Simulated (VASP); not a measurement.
# TiRh3 (Pm-3m) in VASP: relaxation of cell and atoms with PBEsol

Aim: the relaxation of cell and atoms of TiRh3 with PBEsol.

Program: VASP 6.6.1. These are calculated values, not measurements. Logs are shortened: lines on timing, memory, paths and dates and some standing lists are left out, and cuts for length are marked.

### Step 1. The cell of the first run

It takes space group Pm-3m (No. 221, cubic). The conventional cell has a = 3.730 Å, b = 3.730 Å, c = 3.730 Å, α = 90.00°, β = 90.00°, γ = 90.00°. Ti (site symmetry m-3m) has 12 Rh at 2.64 Å within 3.5 Å. Rh (site symmetry 4/mmm) has 4 Ti at 2.64 Å and 8 Rh at 2.64 Å within 3.5 Å.

### Step 2. Relaxation of cell and atoms, PBEsol

Contents of INCAR:

```
ALGO     = Normal         # electronic algorithm
EDIFF    = 1E-6           # SCF threshold, eV
EDIFFG   = -0.03          # ionic threshold
ENCUT    = 600            # plane-wave cutoff, eV
GGA      = PS             # functional
IBRION   = 2              # ionic algorithm
ISIF     = 3              # what is computed and relaxed
ISMEAR   = -1             # smearing method
LASPH    = T              # aspherical terms in the spheres
LCHARG   = F              # write CHGCAR
LREAL    = F              # projectors in reciprocal space
LWAVE    = F              # write WAVECAR
NELM     = 80             # most SCF steps
NSW      = 80             # ionic steps
PREC     = Accurate       # precision mode
SIGMA    = 0.1            # smearing width, eV
```

Contents of KPOINTS:

```
k-points
0
Gamma
  11 11 11
```

Contents of POSCAR:

```
TiRh3
1.0
    3.7300000000      0.0000000000      0.0000000000
    0.0000000000      3.7300000000      0.0000000000
    0.0000000000      0.0000000000      3.7300000000
Ti Rh
1 3
Direct
    0.0000000000      0.0000000000      0.0000000000
    0.0000000000      0.5000000000      0.5000000000
    0.5000000000      0.0000000000      0.5000000000
    0.5000000000      0.5000000000      0.0000000000
```

Potentials or basis: VASP PAW PBE potentials, release 64 (Ti_sv, Rh_pv).

Launch:

```bash
$ cat potpaw_PBE.64/Ti_sv/POTCAR potpaw_PBE.64/Rh_pv/POTCAR > POTCAR
$ mpirun -np 1 vasp_std > vasp.out
```

OUTCAR:

```text
EDIFF = 1E-6
   EDIFFG = -0.03
   ENCUT = 600
   GGA = PS
   IBRION = 2
   ISIF = 3
   ISMEAR = -1
   LASPH = T
   LREAL = F
   NELM = 80
   NSW = 80
   PREC = Accurate

 ion  position               nearest neighbor table
   1  0.000  0.000  0.000-   2 2.64   3 2.64   4 2.64   2 2.64   3 2.64   2 2.64   4 2.64   2 2.64
                             3 2.64   4 2.64   3 2.64   4 2.64
   2  0.000  0.500  0.500-   1 2.64   3 2.64   4 2.64   1 2.64   4 2.64   1 2.64   3 2.64   1 2.64
                             3 2.64   4 2.64   4 2.64   3 2.64
   3  0.500  0.000  0.500-   1 2.64   2 2.64   4 2.64   1 2.64   4 2.64   2 2.64   4 2.64   4 2.64
                             1 2.64   2 2.64   1 2.64   2 2.64
   4  0.500  0.500  0.000-   1 2.64   2 2.64   3 2.64   2 2.64   3 2.64   1 2.64   3 2.64   3 2.64
                             1 2.64   2 2.64   2 2.64   1 2.64

  LATTYP: Found a simple cubic cell.
 ALAT       =     3.7300000000

  Lattice vectors:

 A1 = (   3.7300000000,   0.0000000000,   0.0000000000)
 A2 = (   0.0000000000,   3.7300000000,   0.0000000000)
 A3 = (   0.0000000000,   0.0000000000,   3.7300000000)

Analysis of symmetry for initial positions (statically):
=====================================================================
 Subroutine PRICEL returns:
 Original cell was already a primitive cell.

 Routine SETGRP: Setting up the symmetry group for a
 simple cubic supercell.

 Subroutine GETGRP returns: Found 48 space group operations
 (whereof 48 operations were pure point group operations)
 out of a pool of 48 trial point group operations.

The static configuration has the point symmetry O_h .

Analysis of symmetry for dynamics (positions and initial velocities):
=====================================================================
 Subroutine PRICEL returns:
 Original cell was already a primitive cell.

 Routine SETGRP: Setting up the symmetry group for a
 simple cubic supercell.

 Subroutine GETGRP returns: Found 48 space group operations
 (whereof 48 operations were pure point group operations)
 out of a pool of 48 trial point group operations.

The dynamic configuration has the point symmetry O_h .

 Subroutine INISYM returns: Found 48 space group operations
 (whereof 48 operations are pure point group operations),
 and found     1 'primitive' translations

----------------------------------------------------------------------------------------

                                     Primitive cell

  volume of cell :      51.8951

  direct lattice vectors                    reciprocal lattice vectors
     3.730000000  0.000000000  0.000000000     0.268096515  0.000000000  0.000000000
     0.000000000  3.730000000  0.000000000     0.000000000  0.268096515  0.000000000
     0.000000000  0.000000000  3.730000000     0.000000000  0.000000000  0.268096515

  length of vectors
     3.730000000  3.730000000  3.730000000     0.268096515  0.268096515  0.268096515

  position of ions in fractional coordinates (direct lattice)
     0.000000000  0.000000000  0.000000000
     0.000000000  0.500000000  0.500000000
     0.500000000  0.000000000  0.500000000
     0.500000000  0.500000000  0.000000000

  ion indices of the primitive-cell ions
   primitive index   ion index
                 1           1
                 2           2
                 3           3
                 4           4

----------------------------------------------------------------------------------------

 KPOINTS: k-points

Automatic generation of k-mesh.
 Grid dimensions read from file:
 generate k-points for:   11   11   11

 Generating k-lattice:

  Cartesian coordinates                     Fractional coordinates (reciprocal lattice)
     0.024372410  0.000000000  0.000000000     0.090909091  0.000000000  0.000000000
     0.000000000  0.024372410  0.000000000     0.000000000  0.090909091  0.000000000
     0.000000000  0.000000000  0.024372410     0.000000000  0.000000000  0.090909091

  Length of vectors
     0.024372410  0.024372410  0.024372410

  Shift w.r.t. Gamma in fractional coordinates (k-lattice)
     0.000000000  0.000000000  0.000000000

 Subroutine IBZKPT returns following result:
 ===========================================

 Found     56 irreducible k-points:

 Following reciprocal coordinates:
            Coordinates               Weight
  0.000000  0.000000  0.000000      1.000000
  0.090909  0.000000  0.000000      6.000000
  0.181818  0.000000  0.000000      6.000000
  0.272727  0.000000  0.000000      6.000000
  0.363636  0.000000  0.000000      6.000000
  0.454545  0.000000  0.000000      6.000000
[... 16 lines left out ...]
  0.181818  0.090909  0.090909     24.000000
  0.272727  0.090909  0.090909     24.000000
 [... further k-points ...]
   k-points           NKPTS =     56   k-points in BZ     NKDIM =     56   number of bands    NBANDS=     34
   number of dos      NEDOS =    301   number of ions     NIONS =      4
   total plane-waves  NPLWV =  27000
   dimension x,y,z NGX =    30 NGY =   30 NGZ =   30
   dimension x,y,z NGXF=    60 NGYF=   60 NGZF=   60
   ions per type =               1   3
   NGX,Y,Z   is equivalent  to a cutoff of  13.37, 13.37, 13.37 a.u.
   NGXF,Y,Z  is equivalent  to a cutoff of  26.74, 26.74, 26.74 a.u.
 SYSTEM =  unknown system
   PREC   = accura    normal or accurate (medium, high low for compatibility)
   ISTART =      0    job   : 0-new  1-cont  2-samecut
   ICHARG =      2    charge: 1-file 2-atom 10-const
   ISPIN  =      1    spin polarized calculation?
   LNONCOLLINEAR =      F non collinear calculations
   LSORBIT =      F    spin-orbit coupling
   LASPH  =      T    aspherical Exc in radial PAW
   ENCUT  =  600.0 eV  44.10 Ry    6.64 a.u.   7.45  7.45  7.45*2*pi/ulx,y,z
   NELM   =     80;   NELMIN=  2; NELMDL= -5     # of ELM steps
   EDIFF  = 0.1E-05   stopping-criterion for ELM
   LREAL  =      F    real-space projection
   EDIFFG = -.3E-01   stopping-criterion for IOM
   NSW    =     80    number of steps for IOM
   IBRION =      2    ionic relax: 0-MD 1-quasi-New 2-CG
   NFREE  =      1    steps in history (QN), initial steepest desc. (CG)
   ISIF   =      3    stress and relaxation
   ISYM   =      2    0-nonsym 1-usesym 2-fastsym
   POTIM  = 0.5000    time-step for ionic-motion
   TEBEG  =    0.0;   TEEND  =   0.0 temperature during run
   PSTRESS=    0.0 pullay stress
   NELECT =      57.0000    total number of electrons
   NUPDOWN=      -1.0000    fix difference up-down
   EMIN   =  10.00;   EMAX   =-10.00  energy-range for DOS
   EFERMI =   0.00;   METHOD = LEGACY
   ISMEAR =    -1;   SIGMA  =   0.10  broadening in eV -4-tet -1-fermi 0-gaus
   EFERMI_NEDOS =   21; number of points for ismear=-14 and -15
   IALGO  =     38    algorithm
   IMIX   =      4    mixing-type and parameters
     AMIX     =   0.40;   BMIX     =  1.00
     AMIX_MAG =   1.60;   BMIX_MAG =  1.00
  volume/ion in A,a.u.               =      12.97        87.55
  Fermi-wavevector in a.u.,A,eV,Ry     =   1.689109  3.191953 38.818625  2.853088
  Thomas-Fermi vector in A             =   2.771295
   LORBIT       =      0    0 simple, 1 ext, 2 COOP (PROOUT), +10 PAW based schemes
   GGA     = PS    functional components
   LHFCALC =     F    Hartree Fock is set to
   AEXX    =    0.0000 exact exchange contribution
   IVDW    =     0    specifies the selected vdW correction
   LEPSILON=     F    determine dielectric tensor
   LRPA    =     F    only Hartree local field effects (RPA)
 conjugate gradient relaxation of ions
 non-spin polarized calculation
  energy-cutoff  :      600.00
  volume of cell :       51.90
 maximum number of plane-waves:      1759
 NGX is ok and might be reduce to    30
   NGX = 15   NGY = 15   NGZ = 15

--------------------------------------- Ionic step        1  -------------------------------------------

 number of electron      56.9999973 magnetization

 Free energy of the ion-electron system (eV)
  ---------------------------------------------------
  ext. energy  EPLUGINS =         0.00000000
  ---------------------------------------------------
  free energy    TOTEN  =       -35.21728326 eV

  energy without entropy =      -35.11205220  energy(sigma->0) =      -35.16466773

------------------------ aborting loop because EDIFF is reached ----------------------------------------

  FORCE on cell =-STRESS in cart. coord.  units (eV):
  Direction    XX          YY          ZZ          XY          YZ          ZX
  --------------------------------------------------------------------------------------
  -------------------------------------------------------------------------------------
  Total        5.3581554      5.3581554      5.3581554      0.0000000     -0.0000000      0.0000000
  in kB      165.4243342    165.4243342    165.4243342      0.0000000     -0.0000000      0.0000000
  external PRESSURE =     165.4243342 kB  Pullay stress =       0.0000000 kB

 VOLUME and BASIS-vectors are now :
 -----------------------------------------------------------------------------
  energy-cutoff  :      600.00
  volume of cell :       51.90
      direct lattice vectors                 reciprocal lattice vectors
     3.730000000  0.000000000  0.000000000     0.268096515  0.000000000  0.000000000
     0.000000000  3.730000000  0.000000000     0.000000000  0.268096515  0.000000000
     0.000000000  0.000000000  3.730000000     0.000000000  0.000000000  0.268096515

 POSITION                                       TOTAL-FORCE (eV/Angst)
 -----------------------------------------------------------------------------------
      0.00000      0.00000      0.00000         0.000000      0.000000      0.000000
      0.00000      1.86500      1.86500         0.000000      0.000000      0.000000
      1.86500      0.00000      1.86500         0.000000      0.000000      0.000000
      1.86500      1.86500      0.00000         0.000000      0.000000      0.000000
 -----------------------------------------------------------------------------------
    total drift:                                0.000000      0.000000     -0.000000

  FREE ENERGIE OF THE ION-ELECTRON SYSTEM (eV)
  ---------------------------------------------------
  free  energy   TOTEN  =       -35.2172832637 eV

  energy  without entropy=      -35.1120522016  energy(sigma->0) =      -35.16466773

--------------------------------------- Ionic step        2  -------------------------------------------

 number of electron      56.9999953 magnetization

 E-fermi :   9.3466     XC(G=0): -13.0801

 val. band max:        9.3333339045   @ k =   0.3636   0.1818   0.0909
 cond. band min:       9.3523660070   @ k =   0.3636   0.0000   0.0000
 fundamental gap:      0.0190321026
 Fermi energy:         9.3465542441

 k-point     1 :       0.0000    0.0000    0.0000
  band No.  band energies     occupation
      1     -47.6685      2.00000
      2     -36.8442      2.00000
      3     -36.8442      2.00000
      4     -36.8442      2.00000
      5     -36.6512      2.00000
      6     -36.6512      2.00000
[... 939 lines left out ...]
 POSITION                                       TOTAL-FORCE (eV/Angst)
 -----------------------------------------------------------------------------------
      0.00000      0.00000      0.00000         0.000000      0.000000      0.000000
     -0.00000      1.90181      1.90181        -0.000000     -0.000000      0.000000
      1.90181     -0.00000      1.90181        -0.000000     -0.000000      0.000000
      1.90181      1.90181      0.00000         0.000000      0.000000      0.000000
 -----------------------------------------------------------------------------------
    total drift:                                0.000000      0.000000     -0.000000

  FREE ENERGIE OF THE ION-ELECTRON SYSTEM (eV)
  ---------------------------------------------------
  free  energy   TOTEN  =       -35.3629596854 eV

  energy  without entropy=      -35.2483113913  energy(sigma->0) =      -35.30563554

--------------------------------------- Ionic step        4  -------------------------------------------

 number of electron      57.0000004 magnetization

 Free energy of the ion-electron system (eV)
  ---------------------------------------------------
  ext. energy  EPLUGINS =         0.00000000
  ---------------------------------------------------
  free energy    TOTEN  =       -35.36328452 eV

  energy without entropy =      -35.24905458  energy(sigma->0) =      -35.30616955

 E-fermi :  11.3745     XC(G=0): -13.8755

 val. band max:       11.3716665214   @ k =   0.4545   0.4545   0.1818
 cond. band min:      11.4138791807   @ k =   0.3636   0.2727   0.0909
 fundamental gap:      0.0422126593
 Fermi energy:        11.3744545029

 k-point     1 :       0.0000    0.0000    0.0000
  band No.  band energies     occupation
      1     -45.3235      2.00000
      2     -35.1759      2.00000
      3     -35.1759      2.00000
      4     -35.1759      2.00000
      5     -34.8693      2.00000
      6     -34.8693      2.00000
[... 901 lines left out ...]
 POSITION                                       TOTAL-FORCE (eV/Angst)
 -----------------------------------------------------------------------------------
      0.00000      0.00000      0.00000         0.000000      0.000000      0.000000
     -0.00000      1.90023      1.90023        -0.000000      0.000000      0.000000
      1.90023     -0.00000      1.90023        -0.000000     -0.000000      0.000000
      1.90023      1.90023      0.00000         0.000000      0.000000     -0.000000
 -----------------------------------------------------------------------------------
    total drift:                                0.000000      0.000000     -0.000000

  FREE ENERGIE OF THE ION-ELECTRON SYSTEM (eV)
  ---------------------------------------------------
  free  energy   TOTEN  =       -35.3632845235 eV

  energy  without entropy=      -35.2490545788  energy(sigma->0) =      -35.30616955

 reached required accuracy - stopping structural energy minimisation
```

Run time: 2.7 min. Hardware: 1 thread of Intel Xeon 6975P-C (Granite Rapids), shared host; peak memory 0.25 GiB.

What came out:

| Property | Result |
| --- | --- |
| Free energy | -35.3633 eV |
| Relaxed volume | 13.72 Å³/atom |
| Relaxed cell | a = 3.800 Å, b = 3.800 Å, c = 3.800 Å, α = 90.00°, β = 90.00°, γ = 90.00° |
| Space group after relaxing (to 0.1 Å) | Pm-3m (No. 221) |
| Energy gained by relaxing | 36.5 meV/atom |
| Ionic steps | 4 |
| Pressure after relaxing | -0.1 GPa |
| Band gap on the k mesh | zero (an odd number of electrons rules out a gap without spin polarisation) |

The path:
| step | energy change (eV) | largest force (eV/Å) | pressure (GPa) | volume (Å³) |
| --- | --- | --- | --- | --- |
| 1 | 0.0000 | 0.0000 | 16.54 | 51.90 |
| 2 | 0.5344 | 0.0000 | -24.71 | 62.62 |
| 3 | -0.1457 | 0.0000 | -0.70 | 55.03 |
| 4 | -0.1460 | 0.0000 | -0.14 | 54.89 |

Final structure:
```
Ti Rh
1.0
     3.80046    0.00000    0.00000
     0.00000    3.80046    0.00000
     0.00000    0.00000    3.80046
Ti Rh
1 3
Direct
  0.00000 0.00000 0.00000
  0.00000 0.50000 0.50000
  0.50000 0.00000 0.50000
  0.50000 0.50000 0.00000
```

Caveat: the PAW data sets were made with another functional, which shifts forces and pressure a little.
